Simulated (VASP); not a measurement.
VASP runs on CoPt (space group P4/mmm) share one base input (PBE GGA, plane waves, VASP's PBE PAW potentials (set 64)) and change the settings named in each case.

KPOINTS:
```
Automatic mesh
0
Gamma
8 8 6
0 0 0
```

**POSCAR**
```
CoPt
1
    2.6711650000     0.0000000000     0.0000000000
    0.0000000000     2.6711650000     0.0000000000
    0.0000000000     0.0000000000     3.7159070000
Co Pt
1 1
Direct
  0.0000000000   0.0000000000   0.0000000000
  0.5000000000   0.5000000000   0.5000000000
```

INCAR:
```
GGA=PE
ISIF=2   ! forces and stress, cell fixed
NELM=100
ISMEAR=1   ! Methfessel-Paxton
LASPH=.TRUE.   ! aspherical one-centre terms
LORBIT=11   ! lm-projected
ISPIN=2
LWAVE=.FALSE.
LMAXMIX=6   ! l cut-off of mixed one-centre charges
ALGO=Normal   ! blocked Davidson
LCHARG=.FALSE.
SYSTEM=CoPt
EDIFF=1E-6   ! SCF stop (eV)
LREAL=.FALSE.   ! projection in real space or not
ENCUT=300
SIGMA=0.1
PREC=Accurate
```

POTCAR, in this order: Co Pt (PBE.64 set). Program: vasp_std. The INCAR's line for the spin-polarised start is left out here.

```csv
change,E(σ→0) (eV/atom),pressure (GPa),moment (μB),−TS (eV)
base run,-6.6669,3.75,2.33,0.0004
NEDOS = 601,-6.6669,3.75,2.33,0.0004
"NEDOS = 601, KPOINTS 16×16×12 Γ-centred mesh",-6.6612,3.37,2.22,0.0009
"NEDOS = 601, KPOINTS 12×12×9 Γ-centred mesh",-6.6579,3.56,2.24,-0.0007
```
 Energies of different potentials or functionals have different zeros.  The run has a spin-polarised start. Unless said otherwise, spin-orbit coupling is left out, though it shifts the bands of the heavy elements here. At 300 eV the pressure can carry a Pulay error.

Left out are runs that ran out of time, are held back, or changed the cell or the kind of run, fixed moments of cells without a moment, rows past the twelfth, gaps on odd meshes, pressures of charged cells and columns that move by less than the noise.

The structure comes from a computed database's CoPt entry; how it stands against other phases isn't given here. The cell was not relaxed at this level, its lattice was scaled by up to 2.5 %. The spin order is the one that the start imposed; others were not tried in this run.
